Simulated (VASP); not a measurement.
# From an unnamed-code input to VASP: LaP (zincblende)

Unnamed-code input

```yaml
crystal:
  lattice:
    - [0.0, 3.3164089844, 3.3164089844]
    - [3.3164089844, 0.0, 3.3164089844]
    - [3.3164089844, 3.3164089844, 0.0]
  atoms:
    - { symbol: La, position: [0.0, 0.0, 0.0] }
    - { symbol: P, position: [0.25, 0.25, 0.25] }
kpoints:
  mp_grid: { grid: [6, 6, 6] }
  band_path:
    path:
      - [0.0, 0.0, 0.0]
      - [-0.5, -0.5, 0.0]
      - [-0.375, -0.375, 0.25]
      - [-0.375, 0.0, 0.375]
      - [0.0, 0.0, 0.5]
      - [-0.5, -0.25, 0.25]
      - [0.25, -0.5, -0.25]
      - [-0.010417, 0.380208, -0.390625]
    npoints: 1
hamiltonian:
  xc: r2scan
scf:
  occupations: { method: fixed }
  n_extra_bands: 4
output:
  forces: true
  stress: true
  eigenvalues: true
  write_density: true
  write_potential: true
  elf: true
  volumetric_format: npy
```

Problem. Which VASP files do the same job?

Solution. 

INCAR

```
LASPH = .TRUE.
LCHARG = .FALSE.
IBRION = -1
NBANDS = 15
NSW = 0
SIGMA = 0.01
PREC = Accurate
LREAL = .FALSE.
LWAVE = .FALSE.
EDIFF = 1E-7
NELM = 120
ALGO = Normal
ENCUT = 520
ISIF = 2
ISMEAR = 0
METAGGA = R2SCAN
```

KPOINTS

```
KPOINTS created by Atomic Simulation Environment
0
Gamma
6 6 6
0 0 0
```

KPOINTS_OPT

```
special points
8
Reciprocal
0.0000000000 0.0000000000 0.0000000000 1
-0.5000000000 -0.5000000000 0.0000000000 1
-0.3750000000 -0.3750000000 0.2500000000 1
-0.3750000000 0.0000000000 0.3750000000 1
0.0000000000 0.0000000000 0.5000000000 1
-0.5000000000 -0.2500000000 0.2500000000 1
0.2500000000 -0.5000000000 -0.2500000000 1
-0.0104170000 0.3802080000 -0.3906250000 1
```

POSCAR

```
La P
 1.0000000000000000
     0.0000000000000000    3.3164089843811748    3.3164089843811748
     3.3164089843811748    0.0000000000000000    3.3164089843811748
     3.3164089843811748    3.3164089843811748    0.0000000000000000
 La  P
   1   1
Cartesian
  0.0000000000000000 -0.0000000000000000  0.0000000000000000
  1.6582044921905879  1.6582044921905879  1.6582044921905879
```

VASP ran with the recommended PBE PAW datasets (16 valence electrons in the cell). Other inputs would serve too.

|  | unnamed code | VASP |
| --- | --- | --- |
| gap between bands v and c | 1.74 eV | 1.74 eV |
| least direct gap | 1.74 eV | 1.74 eV |
| pressure | 0.0 GPa | -0.1 GPa |

Each program uses its own PAW datasets. VASP's cell holds 16 valence electrons and the unnamed code's 16. The unnamed code's stress includes a Pulay correction; VASP's doesn't.

Cost: the r2SCAN single point behind this (2 atoms in its input) took 71 s on one MPI rank of Intel Xeon Platinum 8488C. Command: `mpirun -np 1 vasp_std`. The host was shared with other jobs, which can slow a run.
